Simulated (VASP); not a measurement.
OSZICAR of a VASP run on TlCl (CsCl type):

OSZICAR:
```
       N       E                     dE             d eps       ncg     rms          rms(c)
DAV:   1     0.973298467401E+02    0.97330E+02   -0.95554E+03  1176   0.117E+03
DAV:   2    -0.213027084286E+01   -0.99460E+02   -0.96497E+02  1378   0.244E+02
DAV:   3    -0.645617630616E+01   -0.43259E+01   -0.43185E+01  1258   0.461E+01
DAV:   4    -0.648656490345E+01   -0.30389E-01   -0.30387E-01  1378   0.476E+00
DAV:   5    -0.648699568054E+01   -0.43078E-03   -0.43077E-03  1324   0.547E-01    0.295E+00
DAV:   6    -0.604598963948E+01    0.44101E+00   -0.86925E-01  1326   0.530E+00    0.194E+00
DAV:   7    -0.601189490554E+01    0.34095E-01   -0.17772E-01  1168   0.210E+00    0.122E+00
DAV:   8    -0.601049651038E+01    0.13984E-02   -0.26893E-02  1234   0.122E+00    0.214E-01
DAV:   9    -0.600997615094E+01    0.52036E-03   -0.31124E-03  1394   0.299E-01    0.116E-01
DAV:  10    -0.601024884543E+01   -0.27269E-03   -0.60920E-04  1150   0.146E-01    0.367E-02
DAV:  11    -0.601024465240E+01    0.41930E-05   -0.22820E-05  1394   0.357E-02    0.113E-02
DAV:  12    -0.601024536487E+01   -0.71248E-06   -0.34251E-06  1200   0.144E-02    0.277E-03
DAV:  13    -0.601024560717E+01   -0.24230E-06   -0.10374E-06  1198   0.549E-03    0.197E-03
DAV:  14    -0.601024547527E+01    0.13190E-06   -0.14937E-07   718   0.234E-03    0.182E-04
DAV:  15    -0.601024547915E+01   -0.38735E-08   -0.13089E-08   578   0.805E-04
   1 F= -.60102455E+01 E0= -.60102455E+01  d E =-.715231E-13
```

Which electronic solver shows in the log?

It is blocked Davidson (ALGO = Normal, or the opening steps of other solvers). The INCAR had ALGO = Normal.

Can the final energy be trusted as converged?

The calculation finished and met its thresholds. It stopped with EDIFF = 1E-7, NELM = 100 (PBE GGA, plane waves, VASP's PBE PAW potentials (set 64)).

The compound is TlCl in the CsCl type structure. This cell was strained or had an atom moved on purpose.
